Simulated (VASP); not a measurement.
GaSiCN (an interface model): electrostatic potential with PBE

GaSiCN (an interface model):

```xyz
16
Lattice="3.1405 0.0000 0.0000 0.0000 5.0875 0.0000 0.0000 0.0000 10.9609" Properties=species:S:1:pos:R:3 pbc="T T T"
Ga    0.0000    5.0236    1.8824
Ga    1.5702    5.0719    4.7530
Ga    1.5702    2.5281    0.9343
Ga    0.0000    2.4798    3.8048
N     0.0000    3.0829    1.9674
N     1.5702    3.0863    4.8189
N     1.5702    0.5425    0.8683
N     0.0000    0.5391    3.7198
Si    0.0000    0.0602    7.4586
Si    1.5702    0.0299   10.1019
Si    1.5702    2.5736    6.5462
Si    0.0000    2.6040    9.1895
C     0.0000    3.2354    7.3823
C     1.5702    3.2428   10.0266
C     1.5702    0.6990    6.6215
C     0.0000    0.6916    9.2658
```

```json
{"Program": "VASP 6.6.1", "Task": "electrostatic potential", "Functional": "PBE", "Potentials or basis": "VASP PAW PBE potentials, release 64 (Ga_d, N, Si, C)", "Cutoff": "520 eV", "k mesh": "7 × 4 × 2", "Occupations": "gaussian, width 0.05 eV", "Spin": "no spin polarisation", "Further INCAR settings": "ALGO = Normal; EDIFF = 1e-07"}
```

| Property | Result |
| --- | --- |
| Pressure | 2.1 GPa |
| Largest force | 0.018 eV/Å |
| Band gap on the k mesh | 2.75 eV, direct |

Forces on the atoms (eV/Å):
```
Ga   0.000  0.005  0.000
Ga   0.000 -0.002  0.014
Ga   0.000 -0.002 -0.014
Ga   0.000  0.005  0.000
N    0.000 -0.007  0.009
N    0.000  0.006 -0.018
N    0.000  0.006  0.018
N    0.000 -0.007 -0.009
Si   0.000 -0.002  0.001
Si   0.000  0.002 -0.002
Si   0.000  0.002  0.002
Si   0.000 -0.002 -0.001
C    0.000 -0.001 -0.002
C    0.000 -0.001 -0.007
C    0.000 -0.001  0.007
C    0.000 -0.001  0.002
```

Stress tensor (GPa, compression positive):
```
0.85 0.00 0.00
0.00 5.42 0.00
0.00 0.00 0.14
```

Levels at points of the mesh, in eV from the valence-band top:
```csv
k point,band 48,band 49,band 50,band 51,band 52,band 53,band 54,band 55,band 56,band 57
"(0.00, 0.00, 0.00)",-0.93,-0.67,-0.38,0.00,0.00,2.75,3.23,4.04,4.50,4.56
"(0.00, 0.50, 0.00)",-1.63,-0.77,-0.77,-0.72,-0.72,3.45,3.45,4.03,4.03,4.82
"(0.00, 0.00, 0.50)",-1.10,-0.59,-0.53,-0.04,-0.03,3.14,3.23,4.43,4.53,4.58
"(0.00, 0.50, 0.50)",-1.24,-1.16,-1.16,-0.93,-0.93,3.48,3.48,4.10,4.10,4.88
```

Wall time 2.7 min on 8 MPI ranks on AMD EPYC 7R43 64-Core Processor (Zen 3) (shared host), peak memory 0.39 GiB a rank.

Expect the measured gap to be larger: semilocal functionals such as PBE lack the derivative discontinuity.
